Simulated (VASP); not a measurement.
These are MS2 meta-GGA, VASP's PBE PAW potentials (set 64) (plane waves; VASP) values and carry that method's errors.

Input for VASP

File POSCAR:
```
EuS
1.0
  0.0000000000   2.9055024934   2.9055024934
  2.9055024934   0.0000000000   2.9055024934
  2.9055024934   2.9055024934   0.0000000000
Eu S
1 1
Cart
  2.9055024934   5.8110049868   2.9055024934
  2.9055024934   2.9055024934   2.9055024934
```

**KPOINTS**
```
Automatic mesh
0
Gamma
7 7 7
0 0 0
```

### INCAR
```
ALGO = Normal
EDIFF = 1E-6
EDIFFG = -0.01
ENCUT = 520
IBRION = 2
ISIF = 3
ISMEAR = 0
LASPH = .TRUE.
LCHARG = .FALSE.
LMAXMIX = 6
LMIXTAU = .TRUE.
LREAL = .FALSE.
LWAVE = .FALSE.
METAGGA = MS2
NELM = 100
NSW = 60
PREC = Accurate
SIGMA = 0.05
SYSTEM = EuS
```

POTCAR, in this order: Eu_2 S (PBE.64 set). Program: vasp_std.

The resulting files:

**OUTCAR**
```
 ion  position               nearest neighbor table
   1  0.000  0.000  0.000-   2 2.91   2 2.91   2 2.91   2 2.91   2 2.91   2 2.91
   2  0.500  0.500  0.500-   1 2.91   1 2.91   1 2.91   1 2.91   1 2.91   1 2.91
  LATTYP: Found a face centered cubic cell.
 ALAT       =     5.8110049868
 Subroutine PRICEL returns:
 Original cell was already a primitive cell.
 Subroutine GETGRP returns: Found 48 space group operations
The static configuration has the point symmetry O_h .
The dynamic configuration has the point symmetry O_h .
 Subroutine INISYM returns: Found 48 space group operations
 Subroutine IBZKPT returns following result:
 Found     20 irreducible k-points:

 Following reciprocal coordinates:
            Coordinates               Weight
  0.000000  0.000000  0.000000      1.000000
  0.142857  0.000000  0.000000      8.000000
  0.285714  0.000000  0.000000      8.000000
  0.428571  0.000000  0.000000      8.000000
  0.142857  0.142857  0.000000      6.000000
  0.285714  0.142857  0.000000     24.000000
  0.428571  0.142857  0.000000     24.000000
 -0.428571  0.142857  0.000000     24.000000
 -0.285714  0.142857  0.000000     24.000000
...
```

File OSZICAR:
```
       N       E                     dE             d eps       ncg     rms          rms(c)
DAV:   1     0.801542988327E+02    0.80154E+02   -0.61116E+03   456   0.117E+03
DAV:   2    -0.199289350447E+00   -0.80354E+02   -0.76429E+02   640   0.312E+02
DAV:   3    -0.764153184067E+01   -0.74422E+01   -0.71873E+01   703   0.736E+01
DAV:   4    -0.781320811276E+01   -0.17168E+00   -0.17121E+00   704   0.976E+00
DAV:   5    -0.781694561422E+01   -0.37375E-02   -0.37338E-02   713   0.134E+00    0.176E+01
DAV:   6    -0.267281166265E+01    0.51441E+01   -0.53844E+00   697   0.304E+01    0.100E+01
DAV:   7    -0.362704924761E+01   -0.95424E+00   -0.76493E-01   691   0.103E+01    0.502E+00
DAV:   8    -0.353426521256E+01    0.92784E-01   -0.18778E-01   678   0.567E+00    0.234E+00
DAV:   9    -0.361488217446E+01   -0.80617E-01   -0.28807E-01   485   0.643E+00    0.538E-01
DAV:  10    -0.352687004157E+01    0.88012E-01   -0.31745E-01   455   0.655E+00    0.613E-01
DAV:  11    -0.355075360978E+01   -0.23884E-01   -0.10492E-02   503   0.128E+00    0.102E-01
DAV:  12    -0.355308747296E+01   -0.23339E-02   -0.45760E-04   670   0.322E-01    0.864E-02
DAV:  13    -0.356016602758E+01   -0.70786E-02   -0.49625E-03   491   0.993E-01    0.682E-02
DAV:  14    -0.356037185739E+01   -0.20583E-03   -0.22639E-04   593   0.186E-01    0.398E-02
DAV:  15    -0.356019835741E+01    0.17350E-03   -0.35183E-04   494   0.254E-01    0.559E-02
DAV:  16    -0.356051496929E+01   -0.31661E-03   -0.13063E-04   488   0.147E-01    0.272E-02
DAV:  17    -0.356059811765E+01   -0.83148E-04   -0.36560E-05   518   0.826E-02    0.971E-03
DAV:  18    -0.356061378950E+01   -0.15672E-04   -0.12688E-05   586   0.460E-02    0.738E-03
DAV:  19    -0.356060751289E+01    0.62766E-05   -0.30525E-06   521   0.240E-02    0.339E-03
DAV:  20    -0.356061116546E+01   -0.36526E-05   -0.74580E-07   501   0.112E-02    0.196E-03
DAV:  21    -0.356061088831E+01    0.27715E-06   -0.69864E-08   292   0.297E-03
   1 F= -.35606109E+01 E0= -.35606109E+01  d E =-.356061E+01
```

**OUTCAR**
```
------------------------ aborting loop because EDIFF is reached ----------------------------------------
  FORCE on cell =-STRESS in cart. coord.  units (eV):
  Direction    XX          YY          ZZ          XY          YZ          ZX
  --------------------------------------------------------------------------------------
  Total        0.0068977      0.0068977      0.0068977      0.0000000     -0.0000000      0.0000000
  in kB        0.2252784      0.2252784      0.2252784      0.0000000     -0.0000000      0.0000000
  external PRESSURE =       0.2252784 kB  Pullay stress =       0.0000000 kB
  volume of cell :       49.06
      direct lattice vectors                 reciprocal lattice vectors
     0.000000000  2.905502493  2.905502493    -0.172087273  0.172087273  0.172087273
     2.905502493  0.000000000  2.905502493     0.172087273 -0.172087273  0.172087273
     2.905502493  2.905502493  0.000000000     0.172087273  0.172087273 -0.172087273
 POSITION                                       TOTAL-FORCE (eV/Angst)
 -----------------------------------------------------------------------------------
      0.00000      0.00000      0.00000         0.000000      0.000000      0.000000
      2.90550      2.90550      2.90550        -0.000000     -0.000000     -0.000000
 -----------------------------------------------------------------------------------
    total drift:                                0.000000     -0.000000     -0.000000
  FREE ENERGIE OF THE ION-ELECTRON SYSTEM (eV)
  ---------------------------------------------------
  free  energy   TOTEN  =        -3.5606108883 eV

  energy  without entropy=       -3.5606108883  energy(sigma->0) =       -3.56061089

 reached required accuracy - stopping structural energy minimisation
```
(Selected blocks of OUTCAR.)

The 4f electrons are frozen in the core of the lanthanide potential, so 4f levels, which can set the real gap, and their magnetism are missing.

The compound is EuS in the rock salt structure. It was relaxed first, which changed the volume by -8 %. The start is the result of an earlier pass.
